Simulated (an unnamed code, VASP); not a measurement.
# ZrTeSe: VASP beside the unnamed code

Aim: how closely do two programs agree when they are given the same cell, functional and k mesh? The cell is taken from a series of runs on this material, whose earlier steps may have relaxed, scaled, displaced or heated it; both programs get it as it stands.

Calculated with the unnamed code; plane waves, with VASP 6.6.1 beside it; PBE.

## (1) Set-up

The cell holds 3 atoms: 1 Zr, 1 Se and 1 Te. Cell: a = 4.006 Å, b = 3.918 Å, c = 30.000 Å, α = 90.0°, β = 90.0°, γ = 120.7°. Vacuum lies along c.

## (2) the unnamed code: zone-centre phonons, PBE, pair 1

The unnamed code runs on its PAW soft_1 files.

Second derivatives magnify differences that forces hide, and they need a tight electronic threshold.

Contents of input.yaml:

```yaml
crystal:
  lattice:
    - [4.0056521359, 0.0, 0.0]
    - [-2.002826068, 3.3679577751, 0.0]
    - [0.0, 0.0, 30.0]
  atoms:
    - { symbol: Zr, position: [-0.0007318231, -0.0014636462, 0.3368132039] }
    - { symbol: Se, position: [0.3362040491, 0.6724080982, 0.3850943311] }
    - { symbol: Te, position: [0.664527774, 0.329055548, 0.2747591317] }
  periodic: [true, true, false]
kpoints:
  mp_grid: { grid: [12, 12, 1] }
hamiltonian:
  xc: pbe
  pseudopotentials: { kind: paw, paw: { folder: soft_1 } }
scf:
  occupations: { method: methfessel_paxton, width: 0.2 }
output:
  eigenvalues: true
phonons:
  method: dfpt
```

On the command line:

```bash
dft run input.yaml --threads 4 --pin off --max-ram 16384MiB --backend cpu --events-out ev --progress --plain --runs-dir out
```

Numbers of over 12 decimals in the logs are rounded to 6 here.

What it wrote:

```text
zone centre: on kpoints.mp_grid the ground state, and the responses unless they are solved on pairs of k-points, stand on 43 of the mesh's 144 k-points, reduced under 2 symmetry operations, with k and −k counted as one. Each operation leaves every solved displacement unchanged or reverses it
Engine: dft, aarch64-unknown-linux-gnu
Pseudopotentials: kind: paw
Pseudopotential: Zr, paw, valence charge 12, recommended cutoff 420 eV (normal), soft_1/Zr.paw
Pseudopotential: Se, paw, valence charge 16, recommended cutoff 420 eV (normal), soft_1/Se.paw
Pseudopotential: Te, paw, valence charge 16, recommended cutoff 420 eV (normal), soft_1/Te.paw
Functional definition: PBE
  parameter kappa = 0.804
  parameter beta = 0.066725
  exchange = pbe_x(kappa = kappa, mu = beta*pi^2/3)
  correlation = pbe_c(beta = beta)
Crystal: 3 atoms, lattice volume = 404.726 Å³
Basis set: ecut = 420 eV, 8013 PW (Γ), exchange–correlation on 54×54×432 points (8 copies of the dense FFT grid, shifted against one another)
Bands: 27, of which v1, the nominal top of the filled ones, is band 22 counted from 1 (21 counted from 0)
Symmetry: 2 space group operations
k-points: 43 of 144 (time reversal used)
Non-local potential: Zr, projectors of the file, l = 0: 3, l = 1: 2, l = 2: 2, l = 3: 1
Non-local potential: Se, projectors of the file, l = 0: 2, l = 1: 2, l = 2: 3, l = 3: 1
Non-local potential: Te, projectors of the file, l = 0: 2, l = 1: 2, l = 2: 2, l = 3: 1
PAW form: soft (Blöchl's): semilocal exchange-correlation on the pseudo side does not see the compensation charge
PAW one-centre angular grid: Zr, 590 points (default); XC on 64 Gauss nodes
PAW one-centre angular grid: Se, 590 points (default); XC on 64 Gauss nodes
PAW one-centre angular grid: Te, 590 points (default); XC on 64 Gauss nodes
Initial density: superposition of atomic densities (neutral atoms: chi_scale 0, normalization atom)
Initial wavefunctions: pseudopotential atomic-orbital guess
Functional: x = pbe(κ = 0.804, μ = 0.219515), c = pbe(β = 0.066725)
SCF iter   1: F=—  HF=-16636.706327 eV  |F-HF|=—  |Δ(HF+E_count)|=         —  Δρ=1.49e-2  dr2=1.42e0  ethr=3.10e-3  ⟨swp⟩=12.7  Hψ=7680  notcnv=0
preconditioner: auto → LDOS  [insulator: Δε(μ)=0.240 eV  Ē_g=7.571 eV  σ=0.200 eV  W_gap=0.83  n_scr=42 (ndim 8)  ℏωp=7.4 eV  f_vac=0.753  D(μ)=0.18/eV (n_scr^D=2)  ε∞_Penn≈2.0  β→1.0]
SCF iter   2: F=—  HF=-16636.957388 eV  |F-HF|=—  |Δ(HF+E_count)|=   2.51e-1  S|Δr|=    0.00e0  Δρ=1.57e-2  dr2=2.35e0  ethr=3.10e-3  ⟨swp⟩=4.0  Hψ=3096  notcnv=0  defer=5
SCF iter   3: F=—  HF=-16636.357427 eV  |F-HF|=—  |Δ(HF+E_count)|=   6.00e-1  S|Δr|=    0.00e0  Δρ=2.10e-3  dr2=7.77e-2  ethr=3.10e-3  ⟨swp⟩=5.1  Hψ=3049  notcnv=0  defer=5
SCF iter   4: F=—  HF=-16636.354793 eV  |F-HF|=—  |Δ(HF+E_count)|=   2.63e-3  S|Δr|=    0.00e0  Δρ=1.26e-3  dr2=3.95e-2  ethr=1.77e-4  ⟨swp⟩=2.1  Hψ=1878  notcnv=0  defer=2
SCF iter   5: F=—  HF=-16636.351306 eV  |F-HF|=—  |Δ(HF+E_count)|=   3.49e-3  S|Δr|=    0.00e0  Δρ=4.46e-4  dr2=3.45e-3  ethr=8.98e-5  ⟨swp⟩=2.4  Hψ=1583  notcnv=0  defer=2
SCF iter   6: F=—  HF=-16636.350601 eV  |F-HF|=—  |Δ(HF+E_count)|=   7.05e-4  S|Δr|=    0.00e0  Δρ=1.38e-4  dr2=8.36e-5  ethr=7.83e-6  ⟨swp⟩=3.0  Hψ=1843  notcnv=0  defer=2
SCF iter   7: F=—  HF=-16636.350635 eV  |F-HF|=—  |Δ(HF+E_count)|=   3.42e-5  S|Δr|=    0.00e0  Δρ=4.39e-5  dr2=8.60e-6  ethr=1.90e-7  ⟨swp⟩=3.2  Hψ=2208  notcnv=0  defer=2
SCF iter   8: F=—  HF=-16636.350644 eV  |F-HF|=—  |Δ(HF+E_count)|=   8.51e-6  S|Δr|=    0.00e0  Δρ=1.13e-5  dr2=3.50e-7  ethr=1.95e-8  ⟨swp⟩=3.3  Hψ=2132  notcnv=0  defer=2
SCF iter   9: F=—  HF=-16636.350722 eV  |F-HF|=—  |Δ(HF+E_count)|=   7.86e-5  S|Δr|=    0.00e0  Δρ=2.31e-6  dr2=3.62e-8  ethr=7.94e-10  ⟨swp⟩=3.4  Hψ=2545  notcnv=0  defer=2
SCF iter  10: F=—  HF=-16636.350722 eV  |F-HF|=—  |Δ(HF+E_count)|=   9.80e-8  S|Δr|=    0.00e0  Δρ=6.90e-7  dr2=1.60e-9  ethr=8.22e-11  ⟨swp⟩=3.7  Hψ=2551  notcnv=0  defer=2
SCF iter  11: F=—  HF=-16636.350722 eV  |F-HF|=—  |Δ(HF+E_count)|=   1.41e-8  S|Δr|=    0.00e0  Δρ=1.66e-7  dr2=9.48e-11  ethr=3.64e-12  ⟨swp⟩=3.9  Hψ=2704  notcnv=0  defer=2
SCF iter  12: F=-16636.350722 eV  HF=-16636.350722 eV  |F-HF|=3.82e-10  |Δ(HF+E_count)|=   2.27e-9  S|Δr|=    0.00e0  Δρ=4.11e-8  dr2=6.35e-12  ethr=1.00e-12  ⟨swp⟩=15.0  Hψ=8627  notcnv=0
SCF 1 converged in 12 iterations: F = -16636.350722 eV  dr2 = 6.35e-12
  greatest PAW one-centre occupation: 1.000 electrons in one spin orbital (limit 2), on the Se atom at site 1 (counted from 0), in its partial waves of l = 2
DFPT response loops at Γ: preconditioner auto → none (partly filled bands, converged f_vac=0.761); β = 0.50; Broyden in place of MSR1
SCF converged after 12 iterations
Stability not checked: this state was not tested for a lower state beside it, because cold or Methfessel-Paxton smearing, or corrected tetrahedra, fill the levels in a way that the test cannot read (fill_not_monotonic; see scf.lower_state_search)
Free energy (F): -16636.350722 eV
Harris-Foulkes:  -16636.350722 eV  (|F-HF|=3.82e-10)
Internal energy: -16636.352671 eV  (E = F + TS)
E sigma→0 (E₀):  -16636.351210 eV
Entropy (-TS):   0.001948 eV (0.649 meV/atom)
Fermi energy:    -4.901987 eV
--- Per-component energies (eV) ---
  E_band       = -1399.930707
  E_kinetic    = 596.726873
  E_local      = -80060.807906  (includes V_loc(G=0)·N_el)
  E_nonlocal   = -214.642148
  E_hartree    = 39666.550329
  E_xc         = -361.717032
  E_vxc        = -374.276919  (∫ρ·V_xc dr)
  E_paw        = -9765.921071  (= ΣΔE_a)
  E_vpaw       = -680.030878  (= ΣTr[D̂ρ^β])
  E_aug_tail   = -0.000311  (compensation charges beyond the density's cutoff)
  E_ewald      = 33503.458595
  E_smearing   = 0.001948  (= −TS)
  E_closure    = -0.000000  (closes the sum)
  Σ components = -16636.350722   (vs F -16636.350722, Δ=0.00e0)
--- Band table (eV; the first three rows and the last of 43) ---
  k-point 0: bands = [... 18 lower, -7.7667, -6.4377, -4.9325, -4.7682, -4.4494, -4.2787, -3.7456, -1.2527, ... 1 higher]
  k-point 1: bands = [... 18 lower, -7.9021, -6.2772, -5.4182, -5.2869, -4.1907, -4.0835, -3.5524, -1.5546, ... 1 higher]
  k-point 2: bands = [... 18 lower, -7.8540, -6.5267, -5.9827, -5.7184, -4.2940, -3.6380, -3.3083, -1.9728, ... 1 higher]
  k-point 42: bands = [... 18 lower, -8.0289, -7.5968, -7.2248, -6.6622, -3.9001, -3.3690, -3.0920, -1.8677, ... 1 higher]
--- Phonons (Γ-DFPT): 9 representative perturbations + reference, on 43 of 144 k-points (Σ response iterations 45) ---
  k mesh reduced under 2 symmetry operations, with k and −k counted as one. Each operation leaves every solved displacement unchanged or reverses it
  ASR residual: 9.577e-5 → 0.000e0 eV/Å²; symmetrization residual: 6.955e-5 eV/Å²
  ASR residual per site (eV/Å²): 9.22e-5 5.17e-5 9.58e-5
  Γ frequencies (cm⁻¹): 0.00 0.00 0.00 89.37 90.14 137.87 138.09 151.57 228.53
  non-analytic LO–TO correction: not included (Born effective charges unavailable; polar crystals: no LO–TO splitting at Γ)
```

Run time: 2.8 min. Hardware: 4 threads of Arm Neoverse V2, shared host; peak memory 2 GiB.

Reading the cycles: dr2 is the Hartree energy of the density residual (eV), the measure of convergence; HF is the Harris–Foulkes estimate of the energy, which meets the free energy F at convergence.

(Part 1 of 3 ends here.)

[Lines on the potential files, build, host, timing and source positions are cut from VASP's logs without a mark.]

[Logs are printed without paths, hosts, clocks, repeated set-up lines and the standing remarks that a program may print on its own settings, such as how far it seeks lower states.]

[Hosts, paths, dates, database ids (printed as entryN), source tags and the programs' standing remarks are cut or masked in the printed files.]

[VASP runs that did not converge can be left out without a line of their own.]
